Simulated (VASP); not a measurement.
Input of a VASP 6.6.1 run:

The input INCAR:

```
PREC = Accurate
ENCUT = 600
EDIFF = 1E-6
ISMEAR = 0
SIGMA = 0.2
LREAL = F
LASPH = T
NELM = 100
ALGO = Normal
ISIF = 3
LWAVE = F
LCHARG = F
GGA = PE
IBRION = 2
NSW = 36
EDIFFG = -0.08
```

The input KPOINTS:

```
regular mesh
0
Gamma
  6 6 3
```

POSCAR

```
LaTl
1.0
    3.9253179200      0.0000000000      0.0000000000
   -1.9626589600      3.3994250400      0.0000000000
    0.0000000000      0.0000000000      6.1155654600
La Tl
1 1
Direct
    0.3333333300      0.6666666700      0.5000000000
    0.0000000000      0.0000000000      0.0000000000
```

Potentials or basis: VASP PAW PBE potentials, release 64 (La, Tl_d).

The run is started by

```sh
$ cat potpaw_PBE.64/La/POTCAR potpaw_PBE.64/Tl_d/POTCAR > POTCAR
$ mpirun -np 1 vasp_std > vasp.out
```

Task: Predict the relaxed volume.

Result: 33.11 Å³/atom.

Task: What does it give for the space group after relaxing (to 0.05 Å)?

Result: P-6m2 (No. 187).

Task: What does it give for the relaxed cell?

Result: a = 3.816 Å, b = 3.816 Å, c = 5.251 Å, α = 90.00°, β = 90.00°, γ = 120.00°.

Task: What does it give for the band gap on the k mesh?

Result: None (metal or under the smearing width).

Final structure:
```
CELL_PARAMETERS angstrom
3.81562 0.00000 0.00000
-1.90781 3.30442 0.00000
0.00000 0.00000 5.25136
ATOMIC_POSITIONS crystal
La 0.33333 0.66667 0.50000
Tl 0.00000 0.00000 0.00000
```

Caveat: the volume moved by over 15 % at a fixed basis, so the end points are rough. The run has no spin-orbit coupling, so splittings on La, Tl are missing.

Timing: the PBE cell relaxation behind this (2 atoms in its input) needed 2.1 min (wall time) on one MPI rank of Intel Xeon Platinum 8488C (Sapphire Rapids). The host was shared with other jobs.
